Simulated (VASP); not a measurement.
A convergence study with VASP on Yb (space group Fm-3m): a few settings are varied, all else stays as given below, so the limit is that of these other settings.

```
Yb
1.0
    0.00000     2.75370     2.75370
    2.75370     0.00000     2.75370
    2.75370     2.75370     0.00000
Yb
1
Cartesian
  0.00000   0.00000   0.00000
```

Calculation: PBE GGA, VASP's PBE PAW potentials (set 64) (plane waves; VASP). The last row used: 300 eV cut-off, 10×10×10 Γ-centred mesh, Fermi-Dirac smearing of 0.10 eV, potentials Yb_2.

The 4f electrons are frozen in the core of the lanthanide potential, so the 4f levels are missing from the bands. In divalent Yb this shell is full and carries no moment.

| setting | E (eV/atom) | pressure (GPa) | irreducible k-points |
|---|---|---|---|
| NBANDS = 4 | [?] | [?] | 47 |
| NBANDS = 5 | -1.4625 | [?] | 47 |
| NBANDS = 6 | -1.4625 | -0.52 | 47 |
| NBANDS = 7 | -1.4625 | -0.52 | 47 |
| NBANDS = 8 | -1.4625 | -0.52 | 47 |
| NBANDS = 10 | -1.4625 | -0.52 | 47 |
| NBANDS = 14 | -1.4625 | -0.52 | 47 |
| NBANDS = 20 | -1.4625 | -0.52 | 47 |
| NBANDS = 36 | -1.4625 | -0.52 | 47 |

### Question
What belongs in the gaps?

### Answer

- NBANDS = 4, E (eV/atom): -1.4574
- NBANDS = 4, pressure (GPa): -0.75
- NBANDS = 5, pressure (GPa): -0.53

VASP warned of too few bands at NBANDS = 4; NBANDS = 5.

Left out are rungs that failed or repeat a setting and relaxations that didn't move; long series are thinned to 24 rows.

The structure is a typed Yb crystal (space group no. 225). The cell was not relaxed at this level.
